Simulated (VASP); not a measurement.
OSZICAR of a VASP run on CuGa$_{31}$As$_{32}$:

**OSZICAR**
```
       N       E                     dE             d eps       ncg     rms          rms(c)
DAV:   1     0.180134863708E+04    0.18013E+04   -0.95191E+04   664   0.116E+03
DAV:   2    -0.942368166551E+01   -0.18108E+04   -0.16971E+04   876   0.232E+02
DAV:   3    -0.244605203961E+03   -0.23518E+03   -0.22558E+03   810   0.904E+01
DAV:   4    -0.258512254902E+03   -0.13907E+02   -0.13721E+02   928   0.299E+01
DAV:   5    -0.258949391435E+03   -0.43714E+00   -0.43213E+00   832   0.363E+00    0.272E+01
RMM:   6    -0.262509341086E+03   -0.35599E+01   -0.12316E+02   828   0.280E+01    0.217E+01
RMM:   7    -0.251032815595E+03    0.11477E+02   -0.43493E+01   740   0.211E+01    0.109E+01
RMM:   8    -0.268729311523E+03   -0.17696E+02   -0.12891E+01   829   0.560E+00    0.744E+01
RMM:   9    -0.250890257264E+03    0.17839E+02   -0.97028E+00   773   0.109E+01    0.396E+00
RMM:  10    -0.251548492381E+03   -0.65824E+00   -0.23492E+00   716   0.305E+00    0.520E+00
RMM:  11    -0.251570778247E+03   -0.22286E-01   -0.40974E-01   731   0.125E+00    0.536E+00
RMM:  12    -0.251346395408E+03    0.22438E+00   -0.98171E-02   800   0.877E-01    0.484E+00
RMM:  13    -0.251177030603E+03    0.16936E+00   -0.89725E-02   755   0.518E-01    0.430E+00
RMM:  14    -0.251011229277E+03    0.16580E+00   -0.91108E-02   785   0.545E-01    0.366E+00
RMM:  15    -0.250935954530E+03    0.75275E-01   -0.29553E-02   793   0.352E-01    0.327E+00
RMM:  16    -0.250799186391E+03    0.13677E+00   -0.11571E-01   861   0.689E-01    0.230E+00
RMM:  17    -0.250750057052E+03    0.49129E-01   -0.28775E-02   850   0.294E-01    0.182E+00
RMM:  18    -0.250720079869E+03    0.29977E-01   -0.16550E-02   849   0.216E-01    0.142E+00
RMM:  19    -0.250685270684E+03    0.34809E-01   -0.52068E-02   893   0.410E-01    0.644E-01
RMM:  20    -0.250685873207E+03   -0.60252E-03   -0.12346E-03   766   0.695E-02    0.672E-01
RMM:  21    -0.250682768550E+03    0.31047E-02   -0.16249E-03   773   0.589E-02    0.552E-01
RMM:  22    -0.250677162169E+03    0.56064E-02   -0.10130E-02   869   0.163E-01    0.180E-01
RMM:  23    -0.250676877200E+03    0.28497E-03   -0.68409E-04   762   0.364E-02    0.124E-01
RMM:  24    -0.250676611344E+03    0.26586E-03   -0.68451E-04   685   0.494E-02    0.296E-02
RMM:  25    -0.250676620174E+03   -0.88303E-05   -0.42782E-05   488   0.167E-02
   1 F= -.25067662E+03 E0= -.25065970E+03  d E =-.250677E+03  mag=     1.0000
       N       E                     dE             d eps       ncg     rms          rms(c)
DAV:   1    -0.250771713302E+03   -0.95102E-01   -0.20951E+00   752   0.262E+00    0.501E-01
RMM:   2    -0.250779678244E+03   -0.79649E-02   -0.11373E-01   768   0.766E-01    0.194E-01
RMM:   3    -0.250781485498E+03   -0.18073E-02   -0.24023E-02   873   0.331E-01    0.142E-01
RMM:   4    -0.250781558587E+03   -0.73089E-04   -0.30773E-03   813   0.157E-01    0.107E-01
RMM:   5    -0.250781442952E+03    0.11564E-03   -0.10690E-03   759   0.813E-02    0.520E-02
RMM:   6    -0.250781502017E+03   -0.59065E-04   -0.58231E-04   723   0.406E-02    0.334E-02
RMM:   7    -0.250781488143E+03    0.13874E-04   -0.10928E-04   563   0.258E-02    0.179E-02
RMM:   8    -0.250781490573E+03   -0.24298E-05   -0.45287E-05   486   0.139E-02
   2 F= -.25078149E+03 E0= -.25076331E+03  d E =-.104870E+00  mag=     1.0000
       N       E                     dE             d eps       ncg     rms          rms(c)
DAV:   1    -0.250809656514E+03   -0.28168E-01   -0.16146E+00   744   0.232E+00    0.448E-01
RMM:   2    -0.250816175750E+03   -0.65192E-02   -0.89403E-02   780   0.677E-01    0.184E-01
RMM:   3    -0.250817422967E+03   -0.12472E-02   -0.17000E-02   858   0.323E-01    0.176E-01
RMM:   4    -0.250817334213E+03    0.88754E-04   -0.32123E-03   795   0.168E-01    0.870E-02
RMM:   5    -0.250817314785E+03    0.19428E-04   -0.12773E-03   732   0.599E-02    0.413E-02
RMM:   6    -0.250817350378E+03   -0.35592E-04   -0.34701E-04   733   0.321E-02    0.240E-02
RMM:   7    -0.250817350743E+03   -0.36506E-06   -0.55971E-05   504   0.248E-02
   3 F= -.25081735E+03 E0= -.25079789E+03  d E =-.140731E+00  mag=     1.0000
       N       E                     dE             d eps       ncg     rms          rms(c)
DAV:   1    -0.250844545571E+03   -0.27195E-01   -0.16186E+00   676   0.232E+00    0.375E-01
RMM:   2    -0.250852143328E+03   -0.75978E-02   -0.89800E-02   786   0.692E-01    0.167E-01
RMM:   3    -0.250853353338E+03   -0.12100E-02   -0.16486E-02   835   0.316E-01    0.195E-01
RMM:   4    -0.250853238941E+03    0.11440E-03   -0.32937E-03   787   0.170E-01    0.794E-02
RMM:   5    -0.250853167815E+03    0.71126E-04   -0.11189E-03   710   0.531E-02    0.376E-02
RMM:   6    -0.250853192151E+03   -0.24336E-04   -0.31698E-04   735   0.300E-02    0.189E-02
RMM:   7    -0.250853193837E+03   -0.16864E-05   -0.41628E-05   472   0.231E-02
   4 F= -.25085319E+03 E0= -.25083303E+03  d E =-.358431E-01  mag=     1.0000
       N       E                     dE             d eps       ncg     rms          rms(c)
DAV:   1    -0.250855797522E+03   -0.26054E-02   -0.17415E+00   688   0.242E+00    0.393E-01
RMM:   2    -0.250864029432E+03   -0.82319E-02   -0.96570E-02   771   0.708E-01    0.193E-01
RMM:   3    -0.250865328260E+03   -0.12988E-02   -0.19225E-02   819   0.373E-01    0.224E-01
RMM:   4    -0.250865135260E+03    0.19300E-03   -0.38306E-03   792   0.185E-01    0.835E-02
RMM:   5    -0.250865070304E+03    0.64956E-04   -0.13132E-03   698   0.605E-02    0.386E-02
RMM:   6    -0.250865105825E+03   -0.35522E-04   -0.42966E-04   759   0.372E-02    0.205E-02
RMM:   7    -0.250865108790E+03   -0.29648E-05   -0.54373E-05   490   0.234E-02
   5 F= -.25086511E+03 E0= -.25084427E+03  d E =-.477580E-01  mag=     1.0000
       N       E                     dE             d eps       ncg     rms          rms(c)
DAV:   1    -0.250865131574E+03   -0.25749E-04   -0.97179E-03   784   0.180E-01    0.285E-02
RMM:   2    -0.250865173935E+03   -0.42361E-04   -0.50408E-04   755   0.537E-02    0.137E-02
RMM:   3    -0.250865179107E+03   -0.51717E-05   -0.88102E-05   538   0.284E-02    0.163E-02
RMM:   4    -0.250865178551E+03    0.55581E-06   -0.25655E-05   437   0.213E-02
   6 F= -.25086518E+03 E0= -.25084438E+03  d E =-.478278E-01  mag=     1.0000
       N       E                     dE             d eps       ncg     rms          rms(c)
DAV:   1    -0.250870025409E+03   -0.48463E-02   -0.26618E-01   688   0.968E-01    0.177E-01
RMM:   2    -0.250871420052E+03   -0.13946E-02   -0.17978E-02   776   0.309E-01    0.937E-02
RMM:   3    -0.250871652601E+03   -0.23255E-03   -0.38350E-03   830   0.173E-01    0.109E-01
RMM:   4    -0.250871604345E+03    0.48255E-04   -0.86215E-04   735   0.824E-02    0.357E-02
RMM:   5    -0.250871599379E+03    0.49665E-05   -0.28153E-04   672   0.313E-02    0.147E-02
RMM:   6    -0.250871604857E+03   -0.54781E-05   -0.61152E-05   519   0.187E-02
   7 F= -.25087160E+03 E0= -.25085073E+03  d E =-.642631E-02  mag=     1.0000
       N       E                     dE             d eps       ncg     rms          rms(c)
DAV:   1    -0.250871862804E+03   -0.26342E-03   -0.62585E-02   768   0.470E-01    0.877E-02
RMM:   2    -0.250872204576E+03   -0.34177E-03   -0.44116E-03   797   0.152E-01    0.490E-02
RMM:   3    -0.250872255932E+03   -0.51357E-04   -0.91048E-04   780   0.872E-02    0.548E-02
RMM:   4    -0.250872244727E+03    0.11205E-04   -0.21549E-04   570   0.477E-02    0.179E-02
RMM:   5    -0.250872246045E+03   -0.13178E-05   -0.82557E-05   504   0.197E-02
   8 F= -.25087225E+03 E0= -.25085134E+03  d E =-.706749E-02  mag=     1.0000
       N       E                     dE             d eps       ncg     rms          rms(c)
DAV:   1    -0.250873425614E+03   -0.11809E-02   -0.58189E-02   704   0.463E-01    0.845E-02
RMM:   2    -0.250873686370E+03   -0.26076E-03   -0.33705E-03   796   0.136E-01    0.311E-02
RMM:   3    -0.250873737936E+03   -0.51566E-04   -0.61865E-04   815   0.563E-02    0.245E-02
RMM:   4    -0.250873738035E+03   -0.99104E-07   -0.84565E-05   519   0.310E-02
   9 F= -.25087374E+03 E0= -.25085287E+03  d E =-.149199E-02  mag=     1.0000
       N       E                     dE             d eps       ncg     rms          rms(c)
DAV:   1    -0.250873847690E+03   -0.10975E-03   -0.28826E-02   752   0.329E-01    0.598E-02
RMM:   2    -0.250873981742E+03   -0.13405E-03   -0.17099E-03   796   0.979E-02    0.282E-02
RMM:   3    -0.250874010020E+03   -0.28278E-04   -0.35368E-04   754   0.531E-02    0.292E-02
RMM:   4    -0.250874005166E+03    0.48536E-05   -0.80016E-05   495   0.335E-02
  10 F= -.25087401E+03 E0= -.25085321E+03  d E =-.175912E-02  mag=     1.0000
       N       E                     dE             d eps       ncg     rms          rms(c)
DAV:   1    -0.250874302150E+03   -0.29213E-03   -0.45753E-02   688   0.404E-01    0.669E-02
RMM:   2    -0.250874529788E+03   -0.22764E-03   -0.26996E-03   801   0.130E-01    0.264E-02
RMM:   3    -0.250874579161E+03   -0.49372E-04   -0.56693E-04   763   0.535E-02    0.295E-02
RMM:   4    -0.250874578162E+03    0.99837E-06   -0.82773E-05   514   0.305E-02
  11 F= -.25087458E+03 E0= -.25085381E+03  d E =-.572996E-03  mag=     1.0000
```

Question: Which electronic solver shows in the log?

Answer: It is blocked Davidson (ALGO = Normal, or the opening steps of other solvers) and then RMM-DIIS (ALGO = Fast or VeryFast). The INCAR had ALGO = Fast.

Question: How was spin treated?

Answer: Collinear spin (ISPIN = 2): the summary line carries one mag value, 1.00 μB in the cell.

Question: Can the final energy be trusted as converged?

Answer: The calculation finished and met its thresholds. It stopped with EDIFF = 1E-5, NELM = 100, NSW = 60 and EDIFFG = -0.03 after 11 ionic steps (PBE GGA, plane waves, VASP's PBE PAW potentials (set 64)). The cell is charged, with a uniform compensating background. The supercell is sampled at Γ alone, which is coarse: total energies, pressure and levels can be off, energies of defects by several tenths of an eV.

The cell is a supercell with a defect, built from GaAs (zinc blende): Cu_Ga, charge -3. The total moment is imposed (NUPDOWN = 1). With 267 electrons, an odd number, this is the lowest spin possible; the run doesn't test whether a higher moment would lie lower in energy.
